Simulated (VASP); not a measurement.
The system is Ba4Er.

```xyz
5
Lattice="-4.3359 4.3359 2.6399 4.3359 -4.3359 2.6399 4.3359 4.3359 -2.6399" Properties=species:S:1:pos:R:3 pbc="T T T"
Ba    5.9869    0.0000    0.0000
Ba    2.6849    0.0000    0.0000
Ba    0.0000    2.6849    0.0000
Ba    0.0000    5.9869    0.0000
Er    0.0000    0.0000    0.0000
```

The cell was generated, and may not be a known phase.

| Quantity | Value |
| --- | --- |
| Program | VASP 6.6.1 |
| Task | relaxation of cell and atoms |
| Functional | PBE |
| Potentials or basis | VASP PAW PBE potentials, release 64 (Ba_sv, Er_3), 4f in core |
| Cutoff | 500 eV |
| k mesh | 4 × 4 × 4 |
| Occupations | gaussian, width 0.2 eV |
| Spin | no spin polarisation |

At the start: pressure 11.2 GPa; volume 39.71 Å³/atom.

Where does the relaxation end?

Over 16 steps the energy falls by 1151.3 meV/atom and the volume is 59.94 Å³/atom (+51.0 %); space group I4/mmm (No. 139, to 0.1 Å) before and after.

The path:
| step | energy change (eV) | largest force (eV/Å) | pressure (GPa) | volume (Å³) |
| --- | --- | --- | --- | --- |
| 1 | 0.0000 | 1.2500 | 11.18 | 198.53 |
| 2 | -3.8177 | 0.5743 | 1.41 | 286.45 |
| 3 | -4.0059 | 0.7170 | 0.81 | 306.65 |
| 4 | -4.1476 | 0.8595 | 0.11 | 349.22 |
| 5 | -4.1505 | 0.8685 | -0.01 | 360.44 |
| 6 | -4.1490 | 0.8696 | -0.05 | 364.19 |
| 7 | -4.3384 | 0.7472 | -0.21 | 366.27 |
| 8 | -4.7963 | 0.4340 | -0.63 | 371.49 |
| 9 | -5.3219 | 0.0383 | -1.14 | 376.96 |
| 10 | -5.5777 | 0.0106 | -0.89 | 348.25 |
| 11 | -5.7152 | 0.0657 | -0.47 | 322.23 |
| 12 | -5.7246 | 0.0919 | -0.20 | 311.25 |
| 13 | -5.7258 | 0.0843 | -0.28 | 314.25 |
| 14 | -5.7404 | 0.0950 | -0.21 | 309.87 |
| 15 | -5.7486 | 0.1086 | -0.11 | 304.16 |
| 16 | -5.7565 | 0.0796 | -0.01 | 299.72 |

Final structure:
```
Ba Er
1.0
    -6.18816    6.18816    1.95671
     6.18816   -6.18816    1.95671
     6.18816    6.18816   -1.95671
Ba Er
4 1
Direct
  0.00000 0.72418 0.72418
  0.00000 0.27582 0.27582
  0.27582 0.00000 0.27582
  0.72418 0.00000 0.72418
  0.00000 0.00000 0.00000
```

Caveat: the volume moved by over 15 % at a fixed basis, so the end points are rough; the highest band is partly filled, so the run has too few bands; the relaxation stopped at a loose force limit of 0.08 eV/Å, so its end isn't a converged minimum.

The PBE cell relaxation behind this (5 atoms in its input) took 28 min of wall time on one MPI rank of Intel Xeon Platinum 8259CL (Skylake/Cascade Lake). Launch command: `mpirun -np 1 vasp_std > vasp.out`. The host was shared with other jobs, which can slow a run.
